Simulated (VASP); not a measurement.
OSZICAR of a VASP run on Cu$_{3}$Au (L1_2):

File OSZICAR:
```
       N       E                     dE             d eps       ncg     rms          rms(c)
DAV:   1     0.348583377481E+03    0.34858E+03   -0.19526E+04  1868   0.255E+03
DAV:   2     0.161138497102E+02   -0.33247E+03   -0.32291E+03  1828   0.434E+02
DAV:   3    -0.162275087047E+02   -0.32341E+02   -0.30811E+02  2294   0.173E+02
DAV:   4    -0.171960068785E+02   -0.96850E+00   -0.96323E+00  2586   0.332E+01
DAV:   5    -0.172056242186E+02   -0.96173E-02   -0.96130E-02  2634   0.296E+00    0.153E+01
DAV:   6    -0.157376852802E+02    0.14679E+01   -0.26864E+01  2084   0.117E+02    0.744E+00
DAV:   7    -0.146064133966E+02    0.11313E+01   -0.69654E+00  2240   0.862E+01    0.483E+00
DAV:   8    -0.146014828765E+02    0.49305E-02   -0.46455E-01  2508   0.804E+00    0.325E+00
DAV:   9    -0.146076257353E+02   -0.61429E-02   -0.33338E-01  2790   0.139E+01    0.209E+00
DAV:  10    -0.145737588411E+02    0.33867E-01   -0.16478E-01  2954   0.111E+01    0.174E-01
DAV:  11    -0.145748172100E+02   -0.10584E-02   -0.15297E-02  2590   0.144E+00    0.235E-01
DAV:  12    -0.145746450340E+02    0.17218E-03   -0.34993E-04  2774   0.238E-01    0.957E-02
DAV:  13    -0.145745929475E+02    0.52086E-04   -0.22616E-04  2682   0.161E-01    0.201E-02
DAV:  14    -0.145745929186E+02    0.28956E-07   -0.18706E-05  2184   0.441E-02    0.113E-02
DAV:  15    -0.145745929807E+02   -0.62111E-07   -0.60365E-07  1992   0.107E-02
   1 F= -.13907675E+02 E0= -.13907355E+02  d E =-.139077E+02
```

Which electronic solver shows in the log?

It is blocked Davidson (ALGO = Normal, or the opening steps of other solvers). The INCAR had ALGO = Normal.

Can the final energy be trusted as converged?

The run converged. It stopped with EDIFF = 1E-7, NELM = 100, NSW = 40 and EDIFFG = -0.01 after 1 ionic step (PBE GGA, plane waves, VASP's PBE PAW potentials (set 64)).

The compound is Cu3Au in the L1_2 structure. It was relaxed first under an external pressure of 2 GPa, and this run keeps that pressure (PSTRESS = 20). F and E0 in the last line therefore include the PV term: F is an enthalpy and lies above the energy of the last DAV step.
